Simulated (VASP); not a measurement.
# NiGe with PBE + D3(BJ) + U: from relaxation to properties, part 6 of 8

Wanted: the relaxed cell of NiGe and its properties. The start is a cell from a database of measured crystal structures.

VASP 6.6.1; PBE with D3(BJ), DFT+U (Ni d 4 eV), spin-polarised from a ferromagnetic start; plane waves and PAW (Ni, Ge_d).

Still holding for the runs below: A U on the itinerant d states of such a compound is hard to justify; it moves the bands at the Fermi level.

So far. Step 4 (Single point with fields (PBE + D3(BJ) + U)): In this run the pressure is 0.07 GPa, small enough to go on. Step 5 (Band structure (PBE + D3(BJ) + U)): There is no gap at this level. The relaxed cell has a, b, c = 5.368, 3.328, 5.729 Å (conventional setting).

### 6. Density of states (PBE + D3(BJ) + U)

A density of states needs more k-points than a total energy; ISMEAR = -5 takes tetrahedra, and LORBIT projects the states on the PAW spheres. The mesh is finer than in the run before.

INCAR reads:

```
SYSTEM = NiGe
PREC = Accurate
ENCUT = 410
EDIFF = 1E-06
NELM = 100
ISMEAR = -5
SIGMA = 0.05
LREAL = .FALSE.
ALGO = Normal
GGA = PE
IVDW = 12
NBANDS = 78
ISPIN = 2
MAGMOM = 1 1 1 1 0 0 0 0
LDAU = .TRUE.
LDAUTYPE = 2
LDAUL = 2 -1
LDAUU = 4 0
LDAUJ = 0 0
LDAUPRINT = 1
LASPH = .TRUE.
LMAXMIX = 4
LORBIT = 11
LWAVE = .FALSE.
LCHARG = .FALSE.
KPAR = 4
NEDOS = 2001
```

POSCAR reads:

```
NiGe
1.0
    5.3681246314      0.0000000000      0.0000000000
    0.0000000000      3.3277517421      0.0000000000
    0.0000000000      0.0000000000      5.7288074857
Ni Ge
4 4
Direct
    0.9932185130      0.7500000000      0.1891196758
    0.0067814870      0.2500000000      0.8108803242
    0.5067814870      0.2500000000      0.6891196758
    0.4932185130      0.7500000000      0.3108803242
    0.8100223099      0.7500000000      0.5840358906
    0.1899776901      0.2500000000      0.4159641094
    0.6899776901      0.2500000000      0.0840358906
    0.3100223099      0.7500000000      0.9159641094
```

KPOINTS reads:

```
Automatic mesh
0
Gamma
6 9 5
0 0 0
```

PAW data sets: Ni and Ge_d (PBE family, release 64).

The run is started by

```sh
$ mpirun -np 4 vasp_std
```

Output:

```text
[... set-up lines as in an earlier step ...]
 entering main loop
       N       E                     dE             d eps       ncg     rms          rms(c)
DAV:   1     0.911508129661E+03    0.91151E+03   -0.30011E+04 24204   0.290E+03
DAV:   2     0.158482459980E+03   -0.75303E+03   -0.67841E+03 18720   0.684E+02
DAV:   3    -0.217443933021E+02   -0.18023E+03   -0.17199E+03 19018   0.191E+02
DAV:   4    -0.338564666849E+02   -0.12112E+02   -0.12007E+02 20884   0.578E+01
DAV:   5    -0.341009842477E+02   -0.24452E+00   -0.24439E+00 21108   0.933E+00    0.195E+01
DAV:   6    -0.368679273108E+02   -0.27669E+01   -0.16084E+01 25738   0.454E+01    0.179E+01
DAV:   7    -0.326426521382E+02    0.42253E+01   -0.76511E+00 21602   0.329E+01    0.460E+00
DAV:   8    -0.326577641121E+02   -0.15112E-01   -0.54566E-01 23518   0.436E+00    0.230E+00
DAV:   9    -0.326439574151E+02    0.13807E-01   -0.13705E-01 20992   0.291E+00    0.734E-01
DAV:  10    -0.326474600044E+02   -0.35026E-02   -0.14653E-02 22664   0.898E-01    0.308E-01
DAV:  11    -0.326485543007E+02   -0.10943E-02   -0.48823E-03 21464   0.421E-01    0.141E-01
DAV:  12    -0.326488892050E+02   -0.33490E-03   -0.10029E-03 20460   0.230E-01    0.653E-02
DAV:  13    -0.326489388492E+02   -0.49644E-04   -0.15008E-04 22782   0.650E-02    0.358E-02
DAV:  14    -0.326489428385E+02   -0.39893E-05   -0.39890E-05 19696   0.357E-02    0.105E-02
DAV:  15    -0.326489450048E+02   -0.21663E-05   -0.30443E-06 17546   0.107E-02    0.492E-03
DAV:  16    -0.326489464903E+02   -0.14856E-05   -0.15631E-06 13724   0.620E-03    0.292E-03
DAV:  17    -0.326489473734E+02   -0.88304E-06   -0.18229E-07 10920   0.301E-03
   1 F= -.36324699E+02 E0= -.36324699E+02  d E =0.000000E+00  mag=    -0.0001
 -----------------------------------------------------------------------------
|                                                                             |
|           W    W    AA    RRRRR   N    N  II  N    N   GGGG   !!!           |
|           W    W   A  A   R    R  NN   N  II  NN   N  G    G  !!!           |
|           W    W  A    A  R    R  N N  N  II  N N  N  G       !!!           |
|           W WW W  AAAAAA  RRRRR   N  N N  II  N  N N  G  GGG   !            |
|           WW  WW  A    A  R   R   N   NN  II  N   NN  G    G                |
|           W    W  A    A  R    R  N    N  II  N    N   GGGG   !!!           |
|                                                                             |
|     Tetrahedron method does not include variations of the Fermi             |
|     occupations, so forces and stress will be inaccurate. We suggest        |
|     using a different smearing scheme ISMEAR = 1 or 2 for metals in         |
|     relaxations.                                                            |
|                                                                             |
 -----------------------------------------------------------------------------
```

It took 6.2 min on 4 MPI ranks of AMD EPYC 7571, shared host; peak memory 2.1 GiB; 25 min of CPU time.

OUTCAR, selected parts (step 6):

```text
   k-points           NKPTS =     60   k-points in BZ     NKDIM =     60   number of bands    NBANDS=     78

   NELECT =      96.0000    total number of electrons

atom =   1  type =  1  l = 2

 onsite density matrix

spin component  1

  0.8581 -0.0377  0.0000 -0.0000 -0.0000
 -0.0377  0.8457 -0.0000 -0.0000  0.0000
  0.0000 -0.0000  0.8891  0.0225  0.0126
 -0.0000 -0.0000  0.0225  0.8671  0.0195
 -0.0000  0.0000  0.0126  0.0195  0.8973

spin component  2

 occupancies and eigenvectors

  o =  0.8137  v =  0.0000  0.0000  0.0000  0.0000  0.0000  0.6473  0.7622 -0.0000  0.0000  0.0000      0.0000  0.0000  0.0000  0.0000  0.0000  0.0000  0.0000  0.0000  0.0000  0.0000
  o =  0.8137  v =  0.6473  0.7622 -0.0000  0.0000  0.0000  0.0000  0.0000  0.0000  0.0000  0.0000      0.0000  0.0000  0.0000  0.0000  0.0000  0.0000  0.0000  0.0000  0.0000  0.0000
  o =  0.8505  v =  0.0000  0.0000  0.0000  0.0000  0.0000  0.0000  0.0000  0.4268 -0.8698  0.2476      0.0000  0.0000  0.0000  0.0000  0.0000  0.0000  0.0000  0.0000  0.0000  0.0000
  o =  0.8505  v =  0.0000  0.0000  0.4268 -0.8698  0.2476  0.0000  0.0000  0.0000  0.0000  0.0000      0.0000  0.0000  0.0000  0.0000  0.0000  0.0000  0.0000  0.0000  0.0000  0.0000
  o =  0.8809  v =  0.0000  0.0000  0.0000  0.0000  0.0000  0.0000  0.0000  0.6964  0.1414 -0.7036      0.0000  0.0000  0.0000  0.0000  0.0000  0.0000  0.0000  0.0000  0.0000  0.0000
  o =  0.8809  v =  0.0000  0.0000  0.6964  0.1414 -0.7036  0.0000  0.0000  0.0000  0.0000  0.0000      0.0000  0.0000  0.0000  0.0000  0.0000  0.0000  0.0000  0.0000  0.0000  0.0000
  o =  0.8901  v =  0.0000  0.0000  0.0000  0.0000  0.0000 -0.7622  0.6473 -0.0000  0.0000  0.0000      0.0000  0.0000  0.0000  0.0000  0.0000  0.0000  0.0000  0.0000  0.0000  0.0000
  o =  0.8901  v = -0.7622  0.6473 -0.0000  0.0000  0.0000  0.0000  0.0000  0.0000  0.0000  0.0000      0.0000  0.0000  0.0000  0.0000  0.0000  0.0000  0.0000  0.0000  0.0000  0.0000
  o =  0.9221  v =  0.0000  0.0000  0.0000  0.0000  0.0000  0.0000  0.0000 -0.5769 -0.4727 -0.6661      0.0000  0.0000  0.0000  0.0000  0.0000  0.0000  0.0000  0.0000  0.0000  0.0000
  o =  0.9221  v =  0.0000  0.0000 -0.5769 -0.4728 -0.6661  0.0000  0.0000  0.0000  0.0000  0.0000      0.0000  0.0000  0.0000  0.0000  0.0000  0.0000  0.0000  0.0000  0.0000  0.0000

atom =   2  type =  1  l = 2

 onsite density matrix

spin component  1

  0.8581 -0.0377 -0.0000 -0.0000 -0.0000
 -0.0377  0.8457 -0.0000  0.0000  0.0000
 -0.0000 -0.0000  0.8891  0.0225  0.0126
 -0.0000  0.0000  0.0225  0.8671  0.0195
 -0.0000  0.0000  0.0126  0.0195  0.8973

spin component  2

 occupancies and eigenvectors

  o =  0.8137  v =  0.0000  0.0000  0.0000  0.0000  0.0000  0.6473  0.7622  0.0000  0.0000  0.0000      0.0000  0.0000  0.0000  0.0000  0.0000  0.0000  0.0000  0.0000  0.0000  0.0000
  o =  0.8137  v =  0.6473  0.7622  0.0000  0.0000  0.0000  0.0000  0.0000  0.0000  0.0000  0.0000      0.0000  0.0000  0.0000  0.0000  0.0000  0.0000  0.0000  0.0000  0.0000  0.0000
  o =  0.8505  v =  0.0000  0.0000  0.0000  0.0000  0.0000  0.0000  0.0000 -0.4268  0.8698 -0.2476      0.0000  0.0000  0.0000  0.0000  0.0000  0.0000  0.0000  0.0000  0.0000  0.0000
  o =  0.8505  v =  0.0000  0.0000 -0.4268  0.8698 -0.2476  0.0000  0.0000  0.0000  0.0000  0.0000      0.0000  0.0000  0.0000  0.0000  0.0000  0.0000  0.0000  0.0000  0.0000  0.0000
  o =  0.8809  v =  0.0000  0.0000  0.0000  0.0000  0.0000  0.0000  0.0000 -0.6964 -0.1414  0.7036      0.0000  0.0000  0.0000  0.0000  0.0000  0.0000  0.0000  0.0000  0.0000  0.0000
  o =  0.8809  v =  0.0000  0.0000 -0.6964 -0.1414  0.7036  0.0000  0.0000  0.0000  0.0000  0.0000      0.0000  0.0000  0.0000  0.0000  0.0000  0.0000  0.0000  0.0000  0.0000  0.0000
  o =  0.8901  v =  0.0000  0.0000  0.0000  0.0000  0.0000 -0.7622  0.6473  0.0000  0.0000  0.0000      0.0000  0.0000  0.0000  0.0000  0.0000  0.0000  0.0000  0.0000  0.0000  0.0000
[...]
o =  0.8137  v =  0.0000  0.0000  0.0000  0.0000  0.0000 -0.6473  0.7622 -0.0000 -0.0000 -0.0000      0.0000  0.0000  0.0000  0.0000  0.0000  0.0000  0.0000  0.0000  0.0000  0.0000
  o =  0.8137  v = -0.6473  0.7622 -0.0000 -0.0000 -0.0000  0.0000  0.0000  0.0000  0.0000  0.0000      0.0000  0.0000  0.0000  0.0000  0.0000  0.0000  0.0000  0.0000  0.0000  0.0000
  o =  0.8505  v =  0.0000  0.0000  0.0000  0.0000  0.0000  0.0000  0.0000  0.4268  0.8698  0.2476      0.0000  0.0000  0.0000  0.0000  0.0000  0.0000  0.0000  0.0000  0.0000  0.0000
  o =  0.8505  v =  0.0000  0.0000  0.4268  0.8698  0.2476  0.0000  0.0000  0.0000  0.0000  0.0000      0.0000  0.0000  0.0000  0.0000  0.0000  0.0000  0.0000  0.0000  0.0000  0.0000
  o =  0.8809  v =  0.0000  0.0000  0.0000  0.0000  0.0000  0.0000  0.0000 -0.6964  0.1414  0.7036      0.0000  0.0000  0.0000  0.0000  0.0000  0.0000  0.0000  0.0000  0.0000  0.0000
  o =  0.8809  v =  0.0000  0.0000 -0.6964  0.1414  0.7036  0.0000  0.0000  0.0000  0.0000  0.0000      0.0000  0.0000  0.0000  0.0000  0.0000  0.0000  0.0000  0.0000  0.0000  0.0000
  o =  0.8901  v =  0.0000  0.0000  0.0000  0.0000  0.0000 -0.7622 -0.6473  0.0000  0.0000  0.0000      0.0000  0.0000  0.0000  0.0000  0.0000  0.0000  0.0000  0.0000  0.0000  0.0000
  o =  0.8901  v = -0.7622 -0.6473  0.0000  0.0000  0.0000  0.0000  0.0000  0.0000  0.0000  0.0000      0.0000  0.0000  0.0000  0.0000  0.0000  0.0000  0.0000  0.0000  0.0000  0.0000
  o =  0.9221  v =  0.0000  0.0000  0.0000  0.0000  0.0000  0.0000 -0.0000 -0.5769  0.4727 -0.6661      0.0000  0.0000  0.0000  0.0000  0.0000  0.0000  0.0000  0.0000  0.0000  0.0000
  o =  0.9221  v =  0.0000 -0.0000 -0.5769  0.4728 -0.6661  0.0000  0.0000  0.0000  0.0000  0.0000      0.0000  0.0000  0.0000  0.0000  0.0000  0.0000  0.0000  0.0000  0.0000  0.0000

 E-fermi :   9.3062

 spin component 1
 k-point     1 :       0.0000    0.0000    0.0000
  band No.  band energies     occupation
    ...
     44       7.1349      1.00000
     45       7.2529      1.00000
     46       7.8334      1.00000
     47       8.0053      1.00000
     48       9.0441      0.96462
     49       9.8142      0.00000
     50       9.9788      0.00000
     51      13.7850      0.00000
     52      14.0465      0.00000
     53      14.1583      0.00000
    ...

 k-point     2 :       0.1667    0.0000    0.0000
  band No.  band energies     occupation
    ...
     44       7.1435      1.00000
     45       7.1802      1.00000
     46       7.6730      1.00000
     47       8.0309      1.00000
     48       9.3872      0.50211
     49      10.2382      0.00000
     50      10.7368      0.00000
     51      13.4827      0.00000
     52      13.6336      0.00000
     53      14.1352      0.00000
    ...

 Edisp (eV)   -3.67575

  Total       0.11603     0.46444    -0.22064     0.00000     0.00000     0.00000
  in kB       1.81646     7.27116    -3.45429     0.00000     0.00000     0.00000
  external pressure =        1.88 kB  Pullay stress =        0.00 kB

 POSITION                                       TOTAL-FORCE (eV/Angst)
 -----------------------------------------------------------------------------------
      5.33172      2.49581      1.08343        -0.014834      0.000000      0.005819
      0.03640      0.83194      4.64538         0.014834      0.000000     -0.005819
      2.72047      0.83194      3.94783         0.014834      0.000000      0.005819
      2.64766      2.49581      1.78097        -0.014834      0.000000     -0.005819
      4.34830      2.49581      3.34583        -0.049552      0.000000      0.019504
      1.01982      0.83194      2.38298         0.049552      0.000000     -0.019504
      3.70389      0.83194      0.48143         0.049552     -0.000000      0.019504
      1.66424      2.49581      5.24738        -0.049552      0.000000     -0.019504
 -----------------------------------------------------------------------------------
    total drift:                                0.000000     -0.000000      0.000000

  FREE ENERGIE OF THE ION-ELECTRON SYSTEM (eV)
  ---------------------------------------------------
  free  energy   TOTEN  =       -36.3246990231 eV

  energy  without entropy=      -36.3246990231  energy(sigma->0) =      -36.32469902

 magnetization (x)
# of ion       s       p       d       tot
------------------------------------------
    1       -0.000  -0.000   0.000   0.000
    2       -0.000  -0.000   0.000   0.000
    3       -0.000  -0.000   0.000   0.000
    4       -0.000  -0.000   0.000   0.000
    5       -0.000  -0.000  -0.000  -0.000
    6       -0.000  -0.000  -0.000  -0.000
    7       -0.000  -0.000  -0.000  -0.000
    8       -0.000  -0.000  -0.000  -0.000
--------------------------------------------------
tot         -0.000  -0.000   0.000  -0.000

[... 7 parts as in an earlier step ...]

[... 14 further parts left out ...]
```

With tetrahedra the forces and stress of a metal are not exact derivatives of the energy.

This step gave:

```yaml
scf_cycles: 17
irreducible_k_points: 60
free_energy_toten: -36.32 eV
fermi_energy: 9.306 eV
pressure: 0.1878 GPa
dos_at_the_fermi_level: 2.241 states/eV/cell
```

The density of states has structure finer than the step of the table below, so its rows give means over 0.5 eV, whole bins alone (the curve runs from -12.0 to 2.9 eV). Peaks (eV: height): total -3.67: 24.8, -3.45: 20.7, -3.15: 20.7, -2.48: 22.4; Ni d -3.67: 19.1, -3.08: 17.3, -2.48: 20.3, -2.25: 17.1; Ge p -5.84: 1.07, -3.67: 1.99, -3.45: 1.62, -3.23: 1.15; Ni p -3.67: 0.639, -3.45: 0.593, -3.15: 0.470, -1.51: 0.514; Ge s -9.35: 1.26, -8.53: 2.61.

States under -12.0 eV and over 2.9 eV are left out; both spin channels agree and are summed. Density of states against energy, zero at the Fermi level; means over each step; values in states/eV/cell:

| energy (eV) | total | Ni d | Ge p | Ni p | Ge s | Ni s |
| --- | --- | --- | --- | --- | --- | --- |
| -11.5 | 1.24 | 0.0164 | 0.0397 | 0.0616 | 0.592 | 0.152 |
| -11.0 | 1.34 | 0.0288 | 0.0508 | 0.0787 | 0.648 | 0.136 |
| -10.5 | 1.35 | 0.0437 | 0.0576 | 0.0884 | 0.660 | 0.113 |
| -10.0 | 1.25 | 0.0579 | 0.0557 | 0.0844 | 0.609 | 0.0935 |
| -9.5 | 1.77 | 0.105 | 0.0787 | 0.124 | 0.856 | 0.138 |
| -9.0 | 2.59 | 0.232 | 0.0917 | 0.177 | 1.29 | 0.187 |
| -8.5 | 4.34 | 0.587 | 0.0980 | 0.285 | 2.31 | 0.164 |
| -8.0 | 0.438 | 0.0757 | 0.00650 | 0.0271 | 0.241 | 0.00684 |
| -7.5 | 0 | 0 | 0 | 0 | 0 | 0 |
| -7.0 | 0 | 0 | 0 | 0 | 0 | 0 |
| -6.5 | 0.505 | 0.110 | 0.126 | 0.0206 | 0.0171 | 0.0741 |
| -6.0 | 3.08 | 0.767 | 0.755 | 0.143 | 0.0991 | 0.374 |
| -5.5 | 4.05 | 1.25 | 0.935 | 0.203 | 0.145 | 0.385 |
| -5.0 | 4.03 | 1.69 | 0.821 | 0.171 | 0.128 | 0.294 |
| -4.5 | 4.02 | 2.11 | 0.672 | 0.156 | 0.0959 | 0.206 |
| -4.0 | 10.1 | 6.86 | 1.16 | 0.301 | 0.0716 | 0.248 |
| -3.5 | 15.3 | 12.0 | 1.17 | 0.398 | 0.0566 | 0.111 |
| -3.0 | 17.5 | 14.6 | 0.882 | 0.400 | 0.0544 | 0.0960 |
| -2.5 | 15.2 | 13.5 | 0.479 | 0.241 | 0.0370 | 0.115 |
| -2.0 | 10.1 | 8.44 | 0.462 | 0.294 | 0.0797 | 0.127 |
| -1.5 | 5.77 | 3.59 | 0.673 | 0.466 | 0.124 | 0.130 |
| -1.0 | 3.44 | 1.94 | 0.488 | 0.303 | 0.106 | 0.0877 |
| -0.5 | 1.81 | 0.959 | 0.286 | 0.147 | 0.0894 | 0.0518 |
| 0.0 | 2.34 | 1.08 | 0.439 | 0.209 | 0.139 | 0.0644 |
| 0.5 | 2.65 | 1.13 | 0.533 | 0.227 | 0.175 | 0.0935 |
| 1.0 | 3.17 | 1.25 | 0.664 | 0.258 | 0.251 | 0.119 |
| 1.5 | 3.09 | 1.13 | 0.698 | 0.237 | 0.256 | 0.119 |
| 2.0 | 2.85 | 0.924 | 0.732 | 0.230 | 0.215 | 0.107 |
| 2.5 | 2.54 | 0.738 | 0.695 | 0.197 | 0.161 | 0.142 |

The finer mesh and the other smearing move the Fermi level by -0.02 eV from the 4×6×4 run, a small shift, which tests the Fermi level alone. Of the states within 0.3 eV of the Fermi level, the largest shares in the PAW spheres are Ni d 46 %, Ge p 19 % and Ni p 9 %. The rest lies in smaller channels or between the spheres.

[end of part 6 of 8]

[Lines on the potential files, build, host, timing and source positions are cut from VASP's logs without a mark.]

[Logs are printed without paths, hosts, clocks, repeated set-up lines and the standing remarks that a program may print on its own settings, such as how far it seeks lower states.]

[Hosts, paths, dates, database ids (printed as entryN), source tags and the programs' standing remarks are cut or masked in the printed files.]

[A measured line is paired with the nearest computed mode of its activity, which favours agreement.]

[In band tables of VASP the shares of atoms and orbitals are scaled to a sum of 1 inside the atoms' spheres.]
